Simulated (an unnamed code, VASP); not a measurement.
# Al2O3 (liquid Al2O3 at 2500 K) in two plane-wave programs, part 2 of 2

Aim: how closely do two programs agree when they are given the same cell, functional and k mesh? Of the first pair: The structure shown is the start of the unnamed-code relaxation below; VASP solves that cell, so the two are compared at the walk's first step.

VASP 6.6.1 and the unnamed code.

So far: Starting point; the unnamed code: relaxation, PBEsol; VASP: single point, PBEsol, start cell, pair 1.

### 3. VASP: single point, PBEsol, start cell, pair 1 (continued)

Level of this step: PBEsol; plane waves and PAW (Al, O) (VASP).

Numbers of over 12 decimals in the logs are rounded to 6 here.

Parts of OUTCAR (step 3):

```text
  Total       -4.2664889     81.0589988     60.3898689    -17.1188596     -8.1179425     16.9528936
  in kB       -3.6597061     69.5307366     51.8011835    -14.6842046     -6.9634036     14.5418424
  external PRESSURE =      39.2240713 kB  Pullay stress =       0.0000000 kB

 POSITION                                       TOTAL-FORCE (eV/Angst)
 -----------------------------------------------------------------------------------
      8.49980      4.90950      4.06610        -3.139960     -0.642105      2.144377
[...]
9.89840      4.65760      1.36320         1.055396      5.183813     -1.663290
      0.05390      7.31330      4.76440        -1.737225     -0.306833     -0.336110
      6.21050      8.52790      8.91380        -0.452719      0.351795      0.333467
     11.27280      0.25370      3.05740         1.916854     -0.442983     -1.022890
      3.62210     10.01090      4.44630         1.669129      0.651737      1.255566
      0.87930      6.02940     10.01110         0.270742      1.772104      4.711708
      1.80390      3.53040      5.85430        -5.395735      1.352366     -1.971207
      6.11950      5.93420      7.86460        -5.522403      5.711937      3.969220
      8.66320      3.96310     11.13540        -3.588942      1.785808     -1.941608
      0.44460      8.35640     11.38010        -2.364082     -0.820526     -0.192598
      2.71180      8.95990      9.39100        -0.246127     -0.457678      2.423687
      2.42780      1.27920      6.37540         1.746774     -1.172929      0.793488
[...]
-----------------------------------------------------------------------------------
    total drift:                                0.007396      0.039465      0.017284

  FREE ENERGIE OF THE ION-ELECTRON SYSTEM (eV)
  ---------------------------------------------------
  free  energy   TOTEN  =     -1103.9898591844 eV

  energy  without entropy=    -1103.9898591844  energy(sigma->0) =    -1103.98985918

[... 3 further parts left out ...]
[key lines of the parts left out:]
E-fermi :   4.8155
```

The run ends at a pressure of 3.92 GPa, with forces up to 16 eV/Å.

### 4. Differences

Known differences besides the potentials themselves: the cutoff is 420 eV in the unnamed code and 520 eV in VASP (PREC = Accurate, projectors in real space); the unnamed code makes its cores anew for this functional, VASP keeps those of its PBE data sets. Total energies have different zeros and are not compared.

Forces on 8 of the 155 atoms, those with the largest forces and the largest differences (eV/Å; atoms numbered as in POSCAR):

| atom | unnamed code x, y, z | VASP x, y, z |
| --- | --- | --- |
| Al15 | -11.133, 1.349, -1.411 | -11.372, 1.332, -1.434 |
| Al17 | 4.310, -4.301, -8.766 | 4.425, -4.395, -8.881 |
| Al55 | 1.322, -3.560, 8.686 | 1.324, -3.633, 8.911 |
| Al62 | -4.009, 8.781, -6.895 | -4.070, 8.957, -7.038 |
| O63 | 5.227, -4.657, 4.182 | 5.418, -4.785, 4.290 |
| O88 | 3.567, -12.271, 9.404 | 3.622, -12.480, 9.589 |
| O111 | -0.851, 6.126, 8.219 | -0.856, 6.272, 8.425 |
| O130 | 8.868, -1.951, -0.765 | 9.111, -2.000, -0.826 |

The forces differ by 69 meV/Å r.m.s., which is 2.5 % of the r.m.s. force of 2.816 eV/Å (both taken over all components).

### 5. The unnamed code: relaxation, PBEsol

This run makes the geometry at which the two programs are then compared.

The structure compared here is the end of the unnamed-code relaxation.

This is the run of step 2 again, met here at its other cell.

### 6. VASP: single point, PBEsol, relaxed atoms in a fixed cell, pair 2

The same cell, functional, mesh and smearing now go to VASP, with its own data sets.

Input file INCAR:

```
SYSTEM = Al2O3
PREC = Accurate
ENCUT = 520
EDIFF = 1E-06
NELM = 120
ISMEAR = 0
SIGMA = 0.05
LREAL = Auto
ALGO = Normal
GGA = PS
NBANDS = 480
LORBIT = 11
LWAVE = .FALSE.
LCHARG = .FALSE.
ISIF = 2
LASPH = .TRUE.
GGA_COMPAT = .FALSE.
EFERMI = MIDGAP
```

Input file POSCAR:

```
Al2O3
1.0
   12.3153000000      0.0000000000      0.0000000000
    0.0000000000     12.3153000000      0.0000000000
    0.0000000000      0.0000000000     12.3153000000
Al O
62 93
Direct
    0.6742800000      0.3777400000      0.3363400000
    0.2623100000      0.1010100000      0.0848500000
    0.6601400000      0.1125800000      0.3291900000
    0.0495900000      0.2444800000      0.5942800000
    0.8079900000      0.6632800000      0.3108800000
    0.0716700000      0.3042100000      0.2078700000
    0.0805300000      0.2793200000      0.8628300000
    0.7682900000      0.0165300000      0.5112000000
    0.3483700000      0.3618200000      0.8206900000
    0.8065200000      0.9145000000      0.2072200000
    0.1117400000      0.0536900000      0.7488400000
    0.0913600000      0.4700500000      0.6822900000
    0.7183400000      0.9778800000      0.7465900000
    0.5381900000      0.6376400000      0.3825300000
    0.3373300000      0.1290200000      0.6599900000
    0.6597700000      0.8323800000      0.0128700000
    0.4047300000      0.3413500000      0.3536300000
    0.6563900000      0.8390900000      0.3928200000
    0.2362300000      0.8862100000      0.6533600000
    0.3143700000      0.5844200000      0.9594400000
    0.2480700000      0.3428200000      0.0408200000
    0.5949700000      0.5881200000      0.1366600000
    0.4073800000      0.0880200000      0.3018600000
    0.4320900000      0.0018200000      0.9212600000
    0.8243100000      0.2952000000      0.9618500000
    0.1658500000      0.5043600000      0.3405200000
    0.1294500000      0.8027400000      0.8592700000
    0.4429700000      0.7856400000      0.0854100000
    0.9250300000      0.1774200000      0.3940600000
    0.8624900000      0.8330100000      0.5992000000
[... 119 atom lines left out ...]
    0.4830400000      0.5928400000      0.2422100000
    0.4495300000      0.3700800000      0.2148100000
    0.3872700000      0.9686600000      0.3712700000
    0.3691800000      0.5128300000      0.8402100000
    0.9396600000      0.2367300000      0.2539000000
    0.2550400000      0.5982500000      0.2509400000
```

Input file KPOINTS:

```
Automatic mesh
0
Gamma
1 1 1
0 0 0
```

The projector-augmented-wave data sets are Al and O (PBE family, release 64).

Started as:

```console
export OMP_NUM_THREADS=4
mpirun -np 1 vasp_gam
```

Log:

```text
[banner, memory and clock lines left out]
running    1 mpi-ranks, on    1 nodes
[...]
Offloading initialized ...    1 GPUs detected
[...]
[... a notice as in an earlier step ...]

 LDA part: xc-table for (Slater+PW92), standard interpolation
 POSCAR, INCAR and KPOINTS ok, starting setup
[...]
entering main loop
       N       E                     dE             d eps       ncg     rms          rms(c)
DAV:   1     0.629302512488E+04    0.62930E+04   -0.42755E+05   976   0.151E+03
DAV:   2    -0.726464474675E+03   -0.70195E+04   -0.67626E+04  1184   0.356E+02
DAV:   3    -0.132018217103E+04   -0.59372E+03   -0.58908E+03  1112   0.109E+02
DAV:   4    -0.133204165463E+04   -0.11859E+02   -0.11804E+02  1136   0.168E+01
[...]
DAV:  17    -0.117567807167E+04   -0.32080E-05   -0.91262E-05  1136   0.193E-02    0.904E-03
DAV:  18    -0.117567807307E+04   -0.13926E-05   -0.10546E-05  1048   0.622E-03    0.489E-03
DAV:  19    -0.117567807388E+04   -0.81498E-06   -0.28564E-06   888   0.349E-03
   1 F= -.11756781E+04 E0= -.11756781E+04  d E =0.000000E+00
```

OUTCAR, selected parts (step 6):

```text
  FREE ENERGIE OF THE ION-ELECTRON SYSTEM (eV)
  ---------------------------------------------------
  free  energy   TOTEN  =     -1175.6780738814 eV

  energy  without entropy=    -1175.6780738814  energy(sigma->0) =    -1175.67807388

[... 1 part as in an earlier step ...]

[... 1 further part left out ...]
[key lines of the parts left out:]
E-fermi :   4.6272
```

The run ends at a pressure of -5.11 GPa, with forces up to 0.082 eV/Å.

### 7. Differences

Compared:

```
              quantity  unnamed  VASP  difference
gap on the k mesh (eV)   2.682  2.675      +0.007
```

The largest component of a force difference here is 63 meV/Å. A gap on the mesh is an upper bound, since the band edges may lie between its points.

### 8. Summary of results

```json
{
  "r.m.s. force difference (single point, PBEsol, start cell, pair 1)": "2.5 % of the r.m.s. force",
  "r.m.s. force difference (single point, PBEsol, relaxed atoms in a fixed cell, pair 2)": "18 meV/Å"
}
```

The r.m.s. force difference is 18 meV/Å (single point, PBEsol, relaxed atoms in a fixed cell, pair 2), beyond the 12 meV/Å picked in this series as the mark of a large difference. What causes the difference of the single point, PBEsol, relaxed atoms in a fixed cell, pair 2 pair stays open here. Such differences can come from data sets, numerical settings and the points named under the comparisons, not from the functional's error against experiment.

[Lines on the potential files, build, host, timing and source positions are cut from VASP's logs without a mark.]

[Logs are printed without paths, hosts, clocks, repeated set-up lines and the standing remarks that a program may print on its own settings, such as how far it seeks lower states.]

[Hosts, paths, dates, database ids (printed as entryN), source tags and the programs' standing remarks are cut or masked in the printed files.]

[VASP runs that did not converge can be left out without a line of their own.]
